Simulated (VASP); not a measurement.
A convergence study with VASP on Sn (diamond): one setting is varied, all else stays as given below, so the limit is that of these other settings. Each run relaxes cell and ions from the cell shown.

```xyz
2
Lattice="0.0000 3.2445 3.2445 3.2445 0.0000 3.2445 3.2445 3.2445 0.0000" Properties=species:S:1:pos:R:3 pbc="T T T"
Sn     0.0000     0.0000     0.0000
Sn     1.6222     1.6222     1.6222
```

All values below come from LDA (Ceperley-Alder, Perdew-Zunger), VASP's LDA PAW potentials (set 64) (plane waves; VASP). The tightest run used: 550 eV cut-off, 11×11×11 Γ-centred mesh, Gaussian smearing of 0.050 eV, potentials Sn_d.

Question: The settings run are 2×2×2 mesh; 3×3×3 mesh; 4×4×4 mesh; 5×5×5 mesh; 6×6×6 mesh; 7×7×7 mesh; 8×8×8 mesh; 9×9×9 mesh; 10×10×10 mesh; 11×11×11 mesh. From which on does the relaxed volume stay within 0.1 Å³/atom of the tightest run?

Answer: From 6×6×6 mesh on: it is off by 0.048 there and by no more than 0.1 in any finer run, while 5×5×5 mesh is off by 0.167.
```json
[
 {"setting": "2×2×2 mesh", "relaxed volume (Å³/atom)": "41.270", "E (eV/atom)": "-3.5457", "irreducible k-points": "3", "difference judged (Å³/atom)": "7.352"},
 {"setting": "3×3×3 mesh", "relaxed volume (Å³/atom)": "35.591", "E (eV/atom)": "-4.1775", "irreducible k-points": "4", "difference judged (Å³/atom)": "1.673"},
 {"setting": "4×4×4 mesh", "relaxed volume (Å³/atom)": "34.421", "E (eV/atom)": "-4.3720", "irreducible k-points": "8", "difference judged (Å³/atom)": "0.502"},
 {"setting": "5×5×5 mesh", "relaxed volume (Å³/atom)": "34.086", "E (eV/atom)": "-4.4303", "irreducible k-points": "10", "difference judged (Å³/atom)": "0.167"},
 {"setting": "6×6×6 mesh", "relaxed volume (Å³/atom)": "33.967", "E (eV/atom)": "-4.4532", "irreducible k-points": "16", "difference judged (Å³/atom)": "0.048"},
 {"setting": "7×7×7 mesh", "relaxed volume (Å³/atom)": "33.924", "E (eV/atom)": "-4.4623", "irreducible k-points": "20", "difference judged (Å³/atom)": "0.006"},
 {"setting": "8×8×8 mesh", "relaxed volume (Å³/atom)": "33.906", "E (eV/atom)": "-4.4666", "irreducible k-points": "29", "difference judged (Å³/atom)": "0.012"},
 {"setting": "9×9×9 mesh", "relaxed volume (Å³/atom)": "33.904", "E (eV/atom)": "-4.4687", "irreducible k-points": "35", "difference judged (Å³/atom)": "0.014"},
 {"setting": "10×10×10 mesh", "relaxed volume (Å³/atom)": "33.910", "E (eV/atom)": "-4.4699", "irreducible k-points": "47", "difference judged (Å³/atom)": "0.008"},
 {"setting": "11×11×11 mesh", "relaxed volume (Å³/atom)": "33.918", "E (eV/atom)": "-4.4705", "irreducible k-points": "56", "difference judged (Å³/atom)": "0.000"}
]
```

The compound is Sn in the diamond structure, grey tin, stable below 13 °C.
